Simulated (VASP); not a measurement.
Calculation: PBEsol GGA, VASP's PBE PAW potentials (set 64) (plane waves; VASP).

A VASP calculation is set up with these files.

KPOINTS:
```
k-points along high-symmetry lines
15
Line-mode
Reciprocal
  0.000000   0.000000   0.000000 ! GAMMA
  0.000000   0.500000   0.000000 ! X

  0.000000   0.500000   0.000000 ! X
  0.500000   0.500000   0.000000 ! M

  0.500000   0.500000   0.000000 ! M
  0.000000   0.000000   0.000000 ! GAMMA

  0.000000   0.000000   0.000000 ! GAMMA
  0.500000   0.500000   0.500000 ! R

  0.500000   0.500000   0.500000 ! R
  0.000000   0.500000   0.000000 ! X

  0.500000   0.500000   0.500000 ! R
  0.500000   0.500000   0.000000 ! M
```

POSCAR:
```
K
1
    4.2331524212     0.0000000000     0.0000000000
    0.0000000000     4.2331524212     0.0000000000
    0.0000000000     0.0000000000     4.2331524212
K
1
Direct
  0.0000000000   0.0000000000   0.0000000000
```

**INCAR**
```
SYSTEM = K
PREC = Accurate
ENCUT = 400
EDIFF = 1E-7
NELM = 100
ALGO = Normal
LREAL = .FALSE.
LASPH = .TRUE.
ISMEAR = 0
SIGMA = 0.05
GGA = PS
LWAVE = .FALSE.
LCHARG = .FALSE.
LORBIT = 11
ICHARG = 11
```

POTCAR, in this order: K_sv (PBE.64 set). Program: vasp_std. Read from the step before: CHGCAR.

The resulting files:

OSZICAR:
```
       N       E                     dE             d eps       ncg     rms          rms(c)
DAV:   1     0.381489832333E+02    0.38149E+02   -0.32655E+03  1440   0.703E+02
DAV:   2    -0.148493668391E+00   -0.38297E+02   -0.38250E+02  1472   0.191E+02
DAV:   3    -0.120815565316E+01   -0.10597E+01   -0.10519E+01  2168   0.292E+01
DAV:   4    -0.124093172723E+01   -0.32776E-01   -0.32765E-01  2240   0.396E+00
DAV:   5    -0.124225191888E+01   -0.13202E-02   -0.13201E-02  2456   0.366E-01
DAV:   6    -0.124225414179E+01   -0.22229E-05   -0.22229E-05  2272   0.207E-02
DAV:   7    -0.124225415181E+01   -0.10019E-07   -0.10018E-07  2464   0.128E-03
   1 F= -.12422542E+01 E0= -.12410347E+01  d E =-.243894E-02
```

OUTCAR:
```
 val. band max:       -0.0304472463   @ k =   0.1429   0.5000   0.0000

 cond. band min:      -0.0229990658   @ k =   0.0000   0.5000   0.0000



 k-point     1 :       0.0000    0.0000    0.0000
  band No.  band energies     occupation
      1     -32.3804      2.00000
      2     -15.8762      2.00000
      3     -15.8762      2.00000
      4     -15.8762      2.00000
      5      -2.3288      2.00000
      6       2.6889      0.00000
      7       2.6889      0.00000
      8       6.0926      0.00000

 k-point     2 :       0.0000    0.0357    0.0000
  band No.  band energies     occupation
      1     -32.3804      2.00000
      2     -15.8775      2.00000
      3     -15.8761      2.00000
      4     -15.8761      2.00000
      5      -2.3164      2.00000
      6       2.6787      0.00000
      7       2.6951      0.00000
      8       5.9707      0.00000

 k-point     3 :       0.0000    0.0714    0.0000
  band No.  band energies     occupation
      1     -32.3802      2.00000
      2     -15.8813      2.00000
      3     -15.8757      2.00000
      4     -15.8757      2.00000
      5      -2.2794      2.00000
      6       2.6456      0.00000
      7       2.7135      0.00000
      8       5.7930      0.00000

 k-point     4 :       0.0000    0.1071    0.0000
  band No.  band energies     occupation
      1     -32.3799      2.00000
      2     -15.8874      2.00000
      3     -15.8752      2.00000
      4     -15.8752      2.00000
      5      -2.2181      2.00000
      6       2.5833      0.00000
      7       2.7437      0.00000
      8       5.6116      0.00000

 k-point     5 :       0.0000    0.1429    0.0000
  band No.  band energies     occupation
      1     -32.3794      2.00000
      2     -15.8955      2.00000
      3     -15.8746      2.00000
      4     -15.8746      2.00000
      5      -2.1327      2.00000
      6       2.4831      0.00000
      7       2.7850      0.00000
      8       5.4426      0.00000
...
```

The density is held fixed in this step, so its total energy and stress have no physical meaning. This crystal is a metal: the printed band maximum and minimum are only the sampled levels next to the Fermi level, and the small difference between them is no band gap.

The structure was generated: K was put into the simple-cubic type (Pm-3m), which need not be its known phase. It was relaxed first, which changed the volume by -5 %.
